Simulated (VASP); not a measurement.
# BeZn3Se4 (P-43m) in VASP: a series of runs

The runs below take BeZn3Se4 through phonons, dielectric tensor, with PBEsol.

Everything below comes from runs of VASP 6.6.1. Logs are shortened: lines on timing, memory, paths and dates and some standing lists are left out, and cuts for length are marked.

### 1 The crystal as given

Symmetry: P-43m, No. 215, cubic system. Conventional cell: a = 5.515 Å, b = 5.515 Å, c = 5.515 Å, α = 90.00°, β = 90.00°, γ = 90.00°. Around Be (site symmetry -43m) lie 4 Se at 2.26 Å. Around Zn (site symmetry -42m) lie 4 Se at 2.43 Å. Se (site symmetry 3m) is surrounded by 1 Be at 2.26 Å and 3 Zn at 2.43 Å.

The cell was built by a generator and needn't be a form met in nature.

### 2 Phonons, PBEsol

Input file POSCAR:

```
BeZn3Se4
1.0
    5.5146480203      0.0000000000      0.0000000000
    0.0000000000     -5.5146480203      0.0000000000
    0.0000000000      0.0000000000     -5.5146480203
  Be              Zn              Se
     1     3     4
Direct
     0.0000000000000000    0.5000000000000000    0.5000000000000000
     0.5000000000000000    0.0000000000000000    0.5000000000000000
     0.5000000000000000    0.5000000000000000    0.0000000000000000
     0.0000000000000000    0.0000000000000000    0.0000000000000000
     0.2364104914637295    0.2635895085362705    0.2635895085362705
     0.7635895085362705    0.7364104914637295    0.2635895085362705
     0.7635895085362705    0.2635895085362705    0.7364104914637295
     0.2364104914637295    0.7364104914637295    0.7364104914637295
```

Input file INCAR.step1:

```
SYSTEM = BeZn3Se4
PREC = Accurate ; ENCUT = 600
EDIFF = 1E-8 ; ISMEAR = 0
SIGMA = 0.03 ; LREAL = .FALSE.
LASPH = .TRUE. ; NELM = 80
ALGO = Fast ; ISIF = 3
LWAVE = .FALSE. ; LCHARG = .FALSE.
GGA = PS ; KPAR = 2
IBRION = 2 ; NSW = 40
EDIFFG = -0.002
```

Input file INCAR.step2:

```
SYSTEM = BeZn3Se4
PREC = Accurate ; ENCUT = 600
EDIFF = 1E-8 ; ISMEAR = 0
SIGMA = 0.03 ; LREAL = .FALSE.
LASPH = .TRUE. ; NELM = 80
ALGO = Fast ; ISIF = 2
LWAVE = .FALSE. ; LCHARG = .FALSE.
GGA = PS ; KPAR = 2
IBRION = 6 ; NFREE = 2
POTIM = 0.015 ; NSW = 1
```

Input file KPOINTS:

```
regular mesh
0
G
  4 4 4
  0 0 0
```

Potentials or basis: VASP PAW PBE potentials, release 64 (Be, Zn, Se).

Launch:

```sh
cat potpaw_PBE.64/Be/POTCAR potpaw_PBE.64/Zn/POTCAR potpaw_PBE.64/Se/POTCAR > POTCAR
cp INCAR.step1 INCAR
mpirun -np 2 vasp_std > vasp.out
cp CONTCAR POSCAR
cp INCAR.step2 INCAR
mpirun -np 2 vasp_std > vasp.out
```

OUTCAR:

```text
SYSTEM = BeZn3Se4
   PREC = Accurate
   ENCUT = 600
   EDIFF = 1E-8
   ISMEAR = 0
   LREAL = .FALSE.
   LASPH = .TRUE.
   NELM = 80
   ISIF = 2
   GGA = PS
   IBRION = 6
   NFREE = 2
   POTIM = 0.015
   NSW = 1

 ion  position               nearest neighbor table
   1  0.000  0.500  0.500-   5 2.26   6 2.26   7 2.26   8 2.26
   2  0.500  0.000  0.500-   5 2.43   6 2.43   7 2.43   8 2.43
   3  0.500  0.500  0.000-   5 2.43   6 2.43   7 2.43   8 2.43
   4  0.000  0.000  0.000-   5 2.43   6 2.43   7 2.43   8 2.43
   5  0.236  0.264  0.264-   1 2.26   2 2.43   3 2.43   4 2.43
   6  0.764  0.736  0.264-   1 2.26   2 2.43   3 2.43   4 2.43
   7  0.764  0.264  0.736-   1 2.26   2 2.43   3 2.43   4 2.43
   8  0.236  0.736  0.736-   1 2.26   2 2.43   3 2.43   4 2.43

  LATTYP: Found a simple cubic cell.
 ALAT       =     5.5139154836

  Lattice vectors:

 A1 = (   5.5139154836,   0.0000000000,   0.0000000000)
 A2 = (   0.0000000000,  -5.5139154836,   0.0000000000)
 A3 = (   0.0000000000,   0.0000000000,  -5.5139154836)

Analysis of symmetry for initial positions (statically):
=====================================================================
 Subroutine PRICEL returns:
 Original cell was already a primitive cell.

 Routine SETGRP: Setting up the symmetry group for a
 simple cubic supercell.

 Subroutine GETGRP returns: Found 24 space group operations
 (whereof  8 operations were pure point group operations)
 out of a pool of 48 trial point group operations.

The static configuration has the point symmetry D_2d.
 The point group associated with its full space group is T_d .

Analysis of symmetry for dynamics (positions and initial velocities):
=====================================================================
 Subroutine PRICEL returns:
 Original cell was already a primitive cell.

 Routine SETGRP: Setting up the symmetry group for a
 simple cubic supercell.

 Subroutine GETGRP returns: Found 24 space group operations
 (whereof  8 operations were pure point group operations)
 out of a pool of 48 trial point group operations.

The dynamic configuration has the point symmetry D_2d.
 The point group associated with its full space group is T_d .

 Subroutine INISYM returns: Found 24 space group operations
 (whereof  8 operations are pure point group operations),
 and found     1 'primitive' translations

----------------------------------------------------------------------------------------

                                     Primitive cell

  volume of cell :     167.6410

  direct lattice vectors                    reciprocal lattice vectors
     5.513915484  0.000000000  0.000000000     0.181359327  0.000000000  0.000000000
     0.000000000 -5.513915484  0.000000000     0.000000000 -0.181359327  0.000000000
     0.000000000  0.000000000 -5.513915484     0.000000000  0.000000000 -0.181359327

  length of vectors
     5.513915484  5.513915484  5.513915484     0.181359327  0.181359327  0.181359327

  position of ions in fractional coordinates (direct lattice)
     0.000000000  0.500000000  0.500000000
     0.500000000  0.000000000  0.500000000
     0.500000000  0.500000000  0.000000000
     0.000000000  0.000000000  0.000000000
     0.236376353  0.263623647  0.263623647
     0.763623647  0.736376353  0.263623647
     0.763623647  0.263623647  0.736376353
     0.236376353  0.736376353  0.736376353

  ion indices of the primitive-cell ions
   primitive index   ion index
                 1           1
                 2           2
                 3           3
                 4           4
                 5           5
[... 55 lines left out ...]
   LNONCOLLINEAR =      F non collinear calculations
   LSORBIT =      F    spin-orbit coupling
   LASPH  =      T    aspherical Exc in radial PAW
   ENCUT  =  600.0 eV  44.10 Ry    6.64 a.u.  11.01 11.01 11.01*2*pi/ulx,y,z
   NELM   =     80;   NELMIN=  2; NELMDL=  0     # of ELM steps
   EDIFF  = 0.1E-07   stopping-criterion for ELM
   LREAL  =      F    real-space projection
   EDIFFG = 0.1E-06   stopping-criterion for IOM
   NSW    =    133    number of steps for IOM
   IBRION =      6    ionic relax: 0-MD 1-quasi-New 2-CG
   NFREE  =      2    steps in history (QN), initial steepest desc. (CG)
   ISIF   =      2    stress and relaxation
   ISYM   =      2    0-nonsym 1-usesym 2-fastsym
   POTIM  = 0.0150    time-step for ionic-motion
   TEBEG  =    0.0;   TEEND  =   0.0 temperature during run
   PSTRESS=    0.0 pullay stress
   NELECT =      62.0000    total number of electrons
   NUPDOWN=      -1.0000    fix difference up-down
   EMIN   =  10.00;   EMAX   =-10.00  energy-range for DOS
   EFERMI =   0.00;   METHOD = LEGACY
   ISMEAR =     0;   SIGMA  =   0.03  broadening in eV -4-tet -1-fermi 0-gaus
   EFERMI_NEDOS =   21; number of points for ismear=-14 and -15
   IALGO  =     68    algorithm
   IMIX   =      4    mixing-type and parameters
     AMIX     =   0.40;   BMIX     =  1.00
     AMIX_MAG =   1.60;   BMIX_MAG =  1.00
  volume/ion in A,a.u.               =      20.96       141.41
  Fermi-wavevector in a.u.,A,eV,Ry     =   1.175110  2.220636 18.788069  1.380884
  Thomas-Fermi vector in A             =   2.311496
   LORBIT       =      0    0 simple, 1 ext, 2 COOP (PROOUT), +10 PAW based schemes
   GGA     = PS    functional components
   LHFCALC =     F    Hartree Fock is set to
   AEXX    =    0.0000 exact exchange contribution
   IVDW    =     0    specifies the selected vdW correction
   LEPSILON=     F    determine dielectric tensor
   LRPA    =     F    only Hartree local field effects (RPA)
 finite differences with symmetry
 non-spin polarized calculation
 RMM-DIIS sequential band-by-band and
 Gauss-broadening in eV      SIGMA  =   0.03
  energy-cutoff  :      600.00
  volume of cell :      167.64
 maximum number of plane-waves:      5628
 NGX is ok and might be reduce to    48
   NGX = 23   NGY = 23   NGZ = 23

--------------------------------------- Ionic step        1  -------------------------------------------

 number of electron      61.9999981 magnetization

 Free energy of the ion-electron system (eV)
  ---------------------------------------------------
  ext. energy  EPLUGINS =         0.00000000
  ---------------------------------------------------
  free energy    TOTEN  =       -29.64446375 eV

  energy without entropy =      -29.64446375  energy(sigma->0) =      -29.64446375

------------------------ aborting loop because EDIFF is reached ----------------------------------------

  FORCE on cell =-STRESS in cart. coord.  units (eV):
  Direction    XX          YY          ZZ          XY          YZ          ZX
  --------------------------------------------------------------------------------------
  -------------------------------------------------------------------------------------
  Total        0.0026700      0.0026700      0.0026700      0.0000000      0.0000000     -0.0000000
  in kB        0.0255179      0.0255179      0.0255179      0.0000000      0.0000000     -0.0000000
  external PRESSURE =       0.0255179 kB  Pullay stress =       0.0000000 kB
[... 323 lines left out ...]
--------------------------------------- Ionic step        9  -------------------------------------------

 number of electron      61.9999981 magnetization

 Free energy of the ion-electron system (eV)
  ---------------------------------------------------
  ext. energy  EPLUGINS =         0.00000000
  ---------------------------------------------------
  free energy    TOTEN  =       -29.64348265 eV

  energy without entropy =      -29.64348265  energy(sigma->0) =      -29.64348265

 E-fermi :   2.1579     XC(G=0):  -9.6289

 val. band max:        1.9861014796   @ k =   0.0000   0.0000   0.0000
 cond. band min:       3.8235989117   @ k =   0.0000   0.0000   0.0000
 fundamental gap:      1.8374974321
 Fermi energy:         2.1578854661

 k-point     1 :       0.0000    0.0000    0.0000
  band No.  band energies     occupation
      1     -11.4966      2.00000
      2     -10.2174      2.00000
      3     -10.2168      2.00000
      4     -10.2132      2.00000
      5      -4.5502      2.00000
      6      -4.5149      2.00000
[... 984 lines left out ...]
  FREE ENERGIE OF THE ION-ELECTRON SYSTEM (eV)
  ---------------------------------------------------
  free  energy   TOTEN  =       -29.6434826502 eV

  energy  without entropy=      -29.6434826502  energy(sigma->0) =      -29.64348265

 INTERNAL STRAIN TENSORS FROM DISPLACED ATOMS
 ============================================

 INTERNAL STRAIN TENSOR FOR ION    1 for displacements in x,y,z  (eV/Angst):
          X           Y           Z          XY          YZ          ZX
  --------------------------------------------------------------------------------
  x     0.00000     0.00000     0.00000     0.00000     3.88560     0.00000
  y    -0.00000     0.00000     0.00000     0.00000     0.00000     3.88560
  z    -0.00000     0.00000     0.00000     3.88560     0.00000     0.00000

 INTERNAL STRAIN TENSOR FOR ION    8 for displacements in x,y,z  (eV/Angst):
          X           Y           Z          XY          YZ          ZX
  --------------------------------------------------------------------------------
  x     0.93884     0.42578     0.42578    -0.22446    -5.45032    -0.22446
  y    -0.42578    -0.93884    -0.42578     0.22446    -0.22446    -5.45032
  z    -0.42578    -0.42578    -0.93884    -5.45032    -0.22446     0.22446

 Eigenvectors and eigenvalues of the dynamical matrix
 ----------------------------------------------------

   1 f  =   13.822091 THz    86.846761 2PiTHz  461.055339 cm-1    57.163551 meV
             X         Y         Z           dx          dy          dz
      0.000000 -2.756958 -2.756958    -0.642828    0.452290    0.568550
      2.756958  0.000000 -2.756958     0.034057   -0.023962    0.055611
      2.756958 -2.756958  0.000000     0.034057    0.044239   -0.030122
      0.000000  0.000000  0.000000    -0.062876   -0.023962   -0.030122
      1.303359 -1.453599 -1.453599     0.001777   -0.033611   -0.037368
      4.210556 -4.060317 -1.453599     0.058917    0.023529   -0.056517
      4.210556 -1.453599 -4.060317     0.047233   -0.041076    0.008088
      1.303359 -4.060317 -4.060317     0.104373   -0.098216   -0.101973
[... 243 lines left out ...]
  24 f/i=    0.002162 THz     0.013582 2PiTHz    0.072103 cm-1     0.008940 meV
             X         Y         Z           dx          dy          dz
      0.000000 -2.756958 -2.756958    -0.011653   -0.012083   -0.130240
      2.756958  0.000000 -2.756958    -0.031433   -0.032593   -0.351812
      2.756958 -2.756958  0.000000    -0.031433   -0.032638   -0.351323
      0.000000  0.000000  0.000000    -0.031477   -0.032593   -0.351323
      1.303359 -1.453599 -1.453599    -0.034361   -0.035636   -0.385998
      4.210556 -4.060317 -1.453599    -0.034684   -0.035959   -0.386057
      4.210556 -1.453599 -4.060317    -0.034391   -0.035988   -0.386028
      1.303359 -4.060317 -4.060317    -0.034714   -0.035665   -0.386027

 ELASTIC MODULI CONTR FROM IONIC RELAXATION (kBar)
 Direction    XX          YY          ZZ          XY          YZ          ZX
 --------------------------------------------------------------------------------
 XX          -4.3422     -3.4840     -3.4840     -0.0000     -0.0000     -0.0000
 YY          -3.4840     -4.3422     -3.4840     -0.0000      0.0000     -0.0000
 ZZ          -3.4840     -3.4840     -4.3422     -0.0000      0.0000     -0.0000
 XY          -0.0000     -0.0000     -0.0000   -195.6259     -0.0000     -0.0000
 YZ           0.0000      0.0000      0.0000     -0.0000   -195.6259     -0.0000
 ZX          -0.0000     -0.0000     -0.0000     -0.0000     -0.0000   -195.6259
 --------------------------------------------------------------------------------
```

Wall time 11 min (2 MPI ranks of Intel Xeon Platinum 8488C (Sapphire Rapids), shared host); peak memory 0.55 GiB.

What came out:

```yaml
Highest_phonon_frequency_at_Γ_LO-TO_splitting_left_out: 461 cm⁻¹
```

Phonon frequencies in cm⁻¹ (negative: imaginary):
| q point | frequencies |
| --- | --- |
| (0.000, 0.000, 0.000) | 0 0 0 69 69 69 92 92 92 193 201 201 209 209 209 213 213 213 225 225 225 461 461 461 |

Caveat: the PAW data sets were made with another functional, which shifts forces and pressure a little.

(Part 1 of 2 ends here.)
